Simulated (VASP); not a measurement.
SnS2 (space group P-3m1): the measured cell of entry 9000613 of the Crystallography Open Database is

```cif
data_S2Sn
_chemical_formula_sum 'Sn1 S2'
_space_group_name_H-M_alt 'P 1'
_space_group_IT_number 1
_cell_length_a 3.63800
_cell_length_b 3.63800
_cell_length_c 5.88000
_cell_angle_alpha 90.000
_cell_angle_beta 90.000
_cell_angle_gamma 120.000
loop_
_space_group_symop_operation_xyz
  'x, y, z'
loop_
_atom_site_label
_atom_site_type_symbol
_atom_site_fract_x
_atom_site_fract_y
_atom_site_fract_z
_atom_site_occupancy
Sn1 Sn 0.00000 0.00000 0.00000 1
S1 S 0.66667 0.33333 0.75000 1
S2 S 0.33333 0.66667 0.25000 1
```

Level of theory: r2SCAN+rVV10, VASP's PBE PAW potentials (set 64) (plane waves; VASP). Settings: 400 eV cut-off, 8×8×4 Γ-centred mesh, tetrahedra with Blöchl corrections, potentials Sn_d S.

The calculation is for a static lattice at zero pressure; the measurement, whose temperature isn't given here, holds thermal and zero-point expansion. The entry's conditions were not checked, so it may have been measured under pressure.

How far does the relaxed conventional cell lie from the measured one?

```
             measured  computed  difference
-----------  --------  --------  ----------
a (Å)           3.638     3.666      +0.8 %
c (Å)           5.880     5.898      +0.3 %
V (Å³/atom)     22.47     22.88      +1.9 %
```

The structure comes from a measured SnS2 entry (P-3m1) of the Crystallography Open Database, whose conditions weren't checked. It was relaxed first. Symmetry was kept, so distortions that lower it aren't found.
